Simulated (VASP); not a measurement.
Here is the system:

```
BN
1.0
    4.20491     0.00000     0.00000
    0.00000     4.40355     0.00000
    0.00000     0.00000    25.12482
B N
16 16
Direct
  0.00000   0.91667   0.67708
  0.50000   0.58333   0.67708
  0.00000   0.41667   0.62649
  0.50000   0.08333   0.62649
  0.00000   0.91667   0.57589
  0.50000   0.58333   0.57589
  0.00000   0.41667   0.52530
  0.50000   0.08333   0.52530
  0.00000   0.91667   0.47470
  0.50000   0.58333   0.47470
  0.00000   0.41667   0.42411
  0.50000   0.08333   0.42411
  0.00000   0.91667   0.37351
  0.50000   0.58333   0.37351
  0.00000   0.41667   0.32292
  0.50000   0.08333   0.32292
  0.37500   0.91667   0.67708
  0.87500   0.58333   0.67708
  0.37500   0.41667   0.62649
  0.87500   0.08333   0.62649
  0.37500   0.91667   0.57589
  0.87500   0.58333   0.57589
  0.37500   0.41667   0.52530
  0.87500   0.08333   0.52530
  0.37500   0.91667   0.47470
  0.87500   0.58333   0.47470
  0.37500   0.41667   0.42411
  0.87500   0.08333   0.42411
  0.37500   0.91667   0.37351
  0.87500   0.58333   0.37351
  0.37500   0.41667   0.32292
  0.87500   0.08333   0.32292
```

All values below come from PBEsol GGA, VASP's PBE PAW potentials (set 64) (plane waves; VASP). Numerical set-up: PREC = Normal, LREAL = Auto, EDIFF = 1E-5, 450 eV cut-off, 5×5×1 Γ-centred mesh, Gaussian smearing of 0.050 eV, potentials B N.

The lattice vectors are held fixed.

The ions are relaxed. What does this cell relax into?

```
BN
1.0
    4.20491     0.00000     0.00000
    0.00000     4.40355     0.00000
    0.00000     0.00000    25.12482
B N
16 16
Direct
  0.02375   0.88029   0.66882
  0.52375   0.61971   0.66882
  0.99863   0.41501   0.62863
  0.49863   0.08499   0.62863
  0.00063   0.91593   0.57558
  0.50063   0.58407   0.57558
  0.99974   0.41665   0.52541
  0.49974   0.08335   0.52541
  0.99974   0.91665   0.47459
  0.49974   0.58335   0.47459
  0.00063   0.41593   0.42442
  0.50063   0.08407   0.42442
  0.99863   0.91501   0.37137
  0.49863   0.58499   0.37137
  0.02375   0.38029   0.33118
  0.52375   0.11971   0.33118
  0.35664   0.90529   0.67557
  0.85664   0.59471   0.67557
  0.37184   0.41350   0.62798
  0.87184   0.08650   0.62798
  0.37460   0.91771   0.57575
  0.87460   0.58229   0.57575
  0.37416   0.41657   0.52546
  0.87416   0.08343   0.52546
  0.37416   0.91657   0.47454
  0.87416   0.58343   0.47454
  0.37460   0.41771   0.42425
  0.87460   0.08229   0.42425
  0.37184   0.91350   0.37202
  0.87184   0.58650   0.37202
  0.35664   0.40529   0.32443
  0.85664   0.09471   0.32443
```

How much energy does the relaxation gain?

The energy (σ→0) changes by -126.1 meV/atom, in 20 ionic steps.

The cell is a thin slab with vacuum, built from BN (wurtzite, a metastable high-pressure form): (110) face.
